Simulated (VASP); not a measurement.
# Ag3SeCl (antiperovskite type (invented)) (Pm-3m) in VASP: single point with PBEsol

Aim: the single point of Ag3SeCl (antiperovskite type (invented)) with PBEsol.

Program: VASP 6.6.1. These are calculated values, not measurements. Logs are shortened: lines on timing, memory, paths and dates and some standing lists are left out, and cuts for length are marked.

## (1) The cell of the first run

It takes space group Pm-3m (No. 221, cubic). The conventional cell has a = 4.928 Å, b = 4.928 Å, c = 4.928 Å, α = 90.00°, β = 90.00°, γ = 90.00°. Cl (site symmetry m-3m) has 12 Ag at 3.48 Å and 8 Se at 4.27 Å within 4.6 Å. Se (site symmetry m-3m) has 6 Ag at 2.46 Å within 3.3 Å. Ag (site symmetry 4/mmm) has 2 Se at 2.46 Å within 3.3 Å.

## (2) Single point, PBEsol

Input file INCAR:

```
SYSTEM = Ag3SeCl
ALGO = Normal
EDIFF = 1E-6
ENCUT = 520
GGA = PS
ISIF = 2
ISMEAR = 0
LASPH = .True.
LCHARG = .False.
LREAL = .False.
LWAVE = .False.
NBANDS = 31
NELM = 80
PREC = Accurate
SIGMA = 0.01
```

Input file KPOINTS:

```
k-points
0
Gamma
  6 6 6
  0 0 0
```

Input file POSCAR:

```
Ag3SeCl
1.0
    4.9283287284      0.0000000000      0.0000000000
    0.0000000000      4.9283287284      0.0000000000
    0.0000000000      0.0000000000      4.9283287284
Cl Se Ag
1 1 3
Direct
    0.0000000000      0.0000000000      0.0000000000
    0.5000000000      0.5000000000      0.5000000000
    0.5000000000      0.5000000000      0.0000000000
    0.5000000000      0.0000000000      0.5000000000
    0.0000000000      0.5000000000      0.5000000000
```

Potentials or basis: VASP PAW PBE potentials, release 64 (Cl, Se, Ag).

The run is started by

```console
cat potpaw_PBE.64/Cl/POTCAR potpaw_PBE.64/Se/POTCAR potpaw_PBE.64/Ag/POTCAR > POTCAR
mpirun -np 1 vasp_std > vasp.out
```

OUTCAR:

```text
SYSTEM = Ag3SeCl
   EDIFF = 1E-6
   ENCUT = 520
   GGA = PS
   ISIF = 2
   ISMEAR = 0
   LASPH = .True.
   LREAL = .False.
   NELM = 80
   PREC = Accurate

 ion  position               nearest neighbor table
   1  0.000  0.000  0.000-
   2  0.500  0.500  0.500-   3 2.46   4 2.46   5 2.46   3 2.46   4 2.46   5 2.46
   3  0.500  0.500  0.000-   2 2.46   2 2.46   5 3.48   4 3.48   4 3.48   5 3.48   4 3.48   4 3.48
                             5 3.48   5 3.48
   4  0.500  0.000  0.500-   2 2.46   2 2.46   5 3.48   3 3.48   3 3.48   3 3.48   5 3.48   3 3.48
                             5 3.48   5 3.48
   5  0.000  0.500  0.500-   2 2.46   2 2.46   4 3.48   3 3.48   4 3.48   3 3.48   3 3.48   4 3.48
                             3 3.48   4 3.48

  LATTYP: Found a simple cubic cell.
 ALAT       =     4.9283287284

  Lattice vectors:

 A1 = (   4.9283287284,   0.0000000000,   0.0000000000)
 A2 = (   0.0000000000,   4.9283287284,   0.0000000000)
 A3 = (   0.0000000000,   0.0000000000,   4.9283287284)

Analysis of symmetry for initial positions (statically):
=====================================================================
 Subroutine PRICEL returns:
 Original cell was already a primitive cell.

 Routine SETGRP: Setting up the symmetry group for a
 simple cubic supercell.

 Subroutine GETGRP returns: Found 48 space group operations
 (whereof 48 operations were pure point group operations)
 out of a pool of 48 trial point group operations.

The static configuration has the point symmetry O_h .

Analysis of symmetry for dynamics (positions and initial velocities):
=====================================================================
 Subroutine PRICEL returns:
 Original cell was already a primitive cell.

 Routine SETGRP: Setting up the symmetry group for a
 simple cubic supercell.

 Subroutine GETGRP returns: Found 48 space group operations
 (whereof 48 operations were pure point group operations)
 out of a pool of 48 trial point group operations.

The dynamic configuration has the point symmetry O_h .

 Subroutine INISYM returns: Found 48 space group operations
 (whereof 48 operations are pure point group operations),
 and found     1 'primitive' translations

----------------------------------------------------------------------------------------

                                     Primitive cell

  volume of cell :     119.7013

  direct lattice vectors                    reciprocal lattice vectors
     4.928328728  0.000000000  0.000000000     0.202908543  0.000000000  0.000000000
     0.000000000  4.928328728  0.000000000     0.000000000  0.202908543  0.000000000
     0.000000000  0.000000000  4.928328728     0.000000000  0.000000000  0.202908543

  length of vectors
     4.928328728  4.928328728  4.928328728     0.202908543  0.202908543  0.202908543

  position of ions in fractional coordinates (direct lattice)
     0.000000000  0.000000000  0.000000000
     0.500000000  0.500000000  0.500000000
     0.500000000  0.500000000  0.000000000
     0.500000000  0.000000000  0.500000000
     0.000000000  0.500000000  0.500000000

  ion indices of the primitive-cell ions
   primitive index   ion index
                 1           1
                 2           2
                 3           3
                 4           4
                 5           5

----------------------------------------------------------------------------------------

 KPOINTS: k-points

Automatic generation of k-mesh.
 Grid dimensions read from file:
 generate k-points for:    6    6    6

 Generating k-lattice:

  Cartesian coordinates                     Fractional coordinates (reciprocal lattice)
     0.033818090  0.000000000  0.000000000     0.166666667  0.000000000  0.000000000
     0.000000000  0.033818090  0.000000000     0.000000000  0.166666667  0.000000000
     0.000000000  0.000000000  0.033818090     0.000000000  0.000000000  0.166666667

  Length of vectors
     0.033818090  0.033818090  0.033818090

  Shift w.r.t. Gamma in fractional coordinates (k-lattice)
     0.000000000  0.000000000  0.000000000

 Subroutine IBZKPT returns following result:
 ===========================================

 Found     20 irreducible k-points:

 Following reciprocal coordinates:
            Coordinates               Weight
  0.000000  0.000000  0.000000      1.000000
  0.166667  0.000000  0.000000      6.000000
  0.333333  0.000000  0.000000      6.000000
  0.500000  0.000000  0.000000      3.000000
  0.166667  0.166667  0.000000     12.000000
  0.333333  0.166667  0.000000     24.000000
[... 12 lines left out ...]
  0.500000  0.500000  0.333333      6.000000
  0.500000  0.500000  0.500000      1.000000
   k-points           NKPTS =     20   k-points in BZ     NKDIM =     20   number of bands    NBANDS=     31
   number of dos      NEDOS =    301   number of ions     NIONS =      5
   total plane-waves  NPLWV =  64000
   dimension x,y,z NGX =    40 NGY =   40 NGZ =   40
   dimension x,y,z NGXF=    80 NGYF=   80 NGZF=   80
   ions per type =               1   1   3
   NGX,Y,Z   is equivalent  to a cutoff of  13.49, 13.49, 13.49 a.u.
   NGXF,Y,Z  is equivalent  to a cutoff of  26.99, 26.99, 26.99 a.u.
 SYSTEM =  Ag3SeCl
   PREC   = accura    normal or accurate (medium, high low for compatibility)
   ISTART =      0    job   : 0-new  1-cont  2-samecut
   ICHARG =      2    charge: 1-file 2-atom 10-const
   ISPIN  =      1    spin polarized calculation?
   LNONCOLLINEAR =      F non collinear calculations
   LSORBIT =      F    spin-orbit coupling
   LASPH  =      T    aspherical Exc in radial PAW
   ENCUT  =  520.0 eV  38.22 Ry    6.18 a.u.   9.16  9.16  9.16*2*pi/ulx,y,z
   NELM   =     80;   NELMIN=  2; NELMDL= -5     # of ELM steps
   EDIFF  = 0.1E-05   stopping-criterion for ELM
   LREAL  =      F    real-space projection
   EDIFFG = 0.1E-04   stopping-criterion for IOM
   NSW    =      0    number of steps for IOM
   IBRION =     -1    ionic relax: 0-MD 1-quasi-New 2-CG
   NFREE  =      0    steps in history (QN), initial steepest desc. (CG)
   ISIF   =      2    stress and relaxation
   ISYM   =      2    0-nonsym 1-usesym 2-fastsym
   POTIM  = 0.5000    time-step for ionic-motion
   TEBEG  =    0.0;   TEEND  =   0.0 temperature during run
   PSTRESS=    0.0 pullay stress
   NELECT =      46.0000    total number of electrons
   NUPDOWN=      -1.0000    fix difference up-down
   EMIN   =  10.00;   EMAX   =-10.00  energy-range for DOS
   EFERMI =   0.00;   METHOD = LEGACY
   ISMEAR =     0;   SIGMA  =   0.01  broadening in eV -4-tet -1-fermi 0-gaus
   EFERMI_NEDOS =   21; number of points for ismear=-14 and -15
   IALGO  =     38    algorithm
   IMIX   =      4    mixing-type and parameters
     AMIX     =   0.40;   BMIX     =  1.00
     AMIX_MAG =   1.60;   BMIX_MAG =  1.00
  volume/ion in A,a.u.               =      23.94       161.56
  Fermi-wavevector in a.u.,A,eV,Ry     =   1.190221  2.249192 19.274382  1.416627
  Thomas-Fermi vector in A             =   2.326311
   LORBIT       =      0    0 simple, 1 ext, 2 COOP (PROOUT), +10 PAW based schemes
   GGA     = PS    functional components
   LHFCALC =     F    Hartree Fock is set to
   AEXX    =    0.0000 exact exchange contribution
   IVDW    =     0    specifies the selected vdW correction
   LEPSILON=     F    determine dielectric tensor
   LRPA    =     F    only Hartree local field effects (RPA)
 non-spin polarized calculation
 Gauss-broadening in eV      SIGMA  =   0.01
  energy-cutoff  :      520.00
  volume of cell :      119.70
 maximum number of plane-waves:      3240
 NGX is ok and might be reduce to    40
   NGX = 19   NGY = 19   NGZ = 19

 number of electron      46.0000008 magnetization

 Free energy of the ion-electron system (eV)
  ---------------------------------------------------
  ext. energy  EPLUGINS =         0.00000000
  ---------------------------------------------------
  free energy    TOTEN  =       -15.59968717 eV

  energy without entropy =      -15.59968717  energy(sigma->0) =      -15.59968717

 E-fermi :   3.0288     XC(G=0):  -9.8312

 val. band max:        2.9793139832   @ k =   0.5000   0.5000   0.0000
 cond. band min:       4.0576263710   @ k =   0.0000   0.0000   0.0000
 fundamental gap:      1.0783123878
 Fermi energy:         3.0287519583

 k-point     1 :       0.0000    0.0000    0.0000
  band No.  band energies     occupation
      1     -10.9777      2.00000
      2     -10.0377      2.00000
      3      -0.9104      2.00000
      4      -0.9104      2.00000
      5      -0.9104      2.00000
      6      -0.4273      2.00000
[... 23 lines left out ...]
     30      11.5297      0.00000
     31      11.5297      0.00000

 k-point     2 :       0.1667    0.0000    0.0000
  band No.  band energies     occupation
      1     -10.9150      2.00000
      2     -10.0381      2.00000
      3      -1.5557      2.00000
      4      -1.0362      2.00000
      5      -1.0362      2.00000
      6      -0.8993      2.00000
[... 23 lines left out ...]
     30      10.6245      0.00000
     31      10.7772      0.00000

 k-point     3 :       0.3333    0.0000    0.0000
  band No.  band energies     occupation
      1     -10.7790      2.00000
      2     -10.0433      2.00000
      3      -2.5499      2.00000
      4      -1.2445      2.00000
      5      -1.2445      2.00000
      6      -0.8764      2.00000
[... 23 lines left out ...]
     30      10.1926      0.00000
     31      10.1926      0.00000

 k-point     4 :       0.5000    0.0000    0.0000
  band No.  band energies     occupation
      1     -10.7042      2.00000
      2     -10.0493      2.00000
      3      -2.9303      2.00000
      4      -1.3320      2.00000
      5      -1.3320      2.00000
      6      -0.8645      2.00000
[... 23 lines left out ...]
     30       9.9659      0.00000
     31       9.9659      0.00000

 k-point     5 :       0.1667    0.1667    0.0000
  band No.  band energies     occupation
      1     -10.8522      2.00000
      2     -10.0374      2.00000
      3      -1.7617      2.00000
      4      -1.5901      2.00000
      5      -1.2062      2.00000
      6      -0.8090      2.00000
[... 23 lines left out ...]
     30      10.3275      0.00000
     31      11.0286      0.00000
[... 406 lines left out ...]
     30      12.6488      0.00000
     31      12.6488      0.00000

 k-point    18 :       0.5000    0.3333    0.3333
  band No.  band energies     occupation
      1     -10.3033      2.00000
      2     -10.0248      2.00000
      3      -3.2489      2.00000
      4      -2.9884      2.00000
      5      -2.9020      2.00000
      6      -0.3784      2.00000
[... 23 lines left out ...]
     30      11.5787      0.00000
     31      12.7687      0.00000

 k-point    19 :       0.5000    0.5000    0.3333
  band No.  band energies     occupation
      1     -10.2282      2.00000
      2     -10.0217      2.00000
      3      -3.2903      2.00000
      4      -3.2903      2.00000
      5      -2.9877      2.00000
      6      -0.3208      2.00000
[... 23 lines left out ...]
     30      11.1984      0.00000
     31      11.9076      0.00000

 k-point    20 :       0.5000    0.5000    0.5000
  band No.  band energies     occupation
      1     -10.1514      2.00000
      2     -10.0192      2.00000
      3      -3.3278      2.00000
      4      -3.3278      2.00000
      5      -3.3278      2.00000
      6      -0.2896      2.00000
[... 23 lines left out ...]
     30      10.7006      0.00000
     31      11.8963      0.00000

------------------------ aborting loop because EDIFF is reached ----------------------------------------

  FORCE on cell =-STRESS in cart. coord.  units (eV):
  Direction    XX          YY          ZZ          XY          YZ          ZX
  --------------------------------------------------------------------------------------
  -------------------------------------------------------------------------------------
  Total       -0.0012847     -0.0012847     -0.0012847      0.0000000      0.0000000      0.0000000
  in kB       -0.0171955     -0.0171955     -0.0171955      0.0000000      0.0000000      0.0000000
  external PRESSURE =      -0.0171955 kB  Pullay stress =       0.0000000 kB

 VOLUME and BASIS-vectors are now :
 -----------------------------------------------------------------------------
  energy-cutoff  :      520.00
  volume of cell :      119.70
      direct lattice vectors                 reciprocal lattice vectors
     4.928328728  0.000000000  0.000000000     0.202908543  0.000000000  0.000000000
     0.000000000  4.928328728  0.000000000     0.000000000  0.202908543  0.000000000
     0.000000000  0.000000000  4.928328728     0.000000000  0.000000000  0.202908543

 POSITION                                       TOTAL-FORCE (eV/Angst)
 -----------------------------------------------------------------------------------
      0.00000      0.00000      0.00000         0.000000      0.000000      0.000000
      2.46416      2.46416      2.46416         0.000000      0.000000      0.000000
      2.46416      2.46416      0.00000         0.000000      0.000000      0.000000
      2.46416      0.00000      2.46416         0.000000      0.000000      0.000000
      0.00000      2.46416      2.46416         0.000000      0.000000      0.000000
 -----------------------------------------------------------------------------------
    total drift:                               -0.000000     -0.000000     -0.000000

  FREE ENERGIE OF THE ION-ELECTRON SYSTEM (eV)
  ---------------------------------------------------
  free  energy   TOTEN  =       -15.5996871673 eV

  energy  without entropy=      -15.5996871673  energy(sigma->0) =      -15.59968717
```

Wall time 1.9 min (1 thread of AMD EPYC 7R43 (Zen 3), shared host); peak memory 0.23 GiB.

Results:

| Item | Value |
| --- | --- |
| Free energy | -15.5997 eV |
| Pressure | 0.0 GPa |
| Band gap on the k mesh | 1.08 eV (least direct gap 1.86 eV) |

Levels at points of the mesh, in eV from the valence-band top:
| k point | band 20 | band 21 | band 22 | band 23 | band 24 | band 25 | band 26 | band 27 |
| --- | --- | --- | --- | --- | --- | --- | --- | --- |
| (0.00, 0.00, 0.00) | -2.41 | -1.24 | -1.24 | -1.24 | 1.08 | 2.78 | 2.78 | 7.88 |
| (0.50, 0.00, 0.00) | -1.62 | -1.33 | -1.04 | -1.04 | 2.56 | 3.18 | 5.32 | 5.83 |
| (0.50, 0.50, 0.00) | -0.91 | -0.80 | 0.00 | 0.00 | 1.86 | 2.46 | 5.70 | 5.70 |
| (0.50, 0.50, 0.50) | -1.96 | -0.49 | -0.49 | -0.49 | 4.04 | 4.04 | 4.04 | 6.90 |

Caveat: the PAW data sets were made with another functional, which shifts forces and pressure a little. A k mesh can miss the band edges.
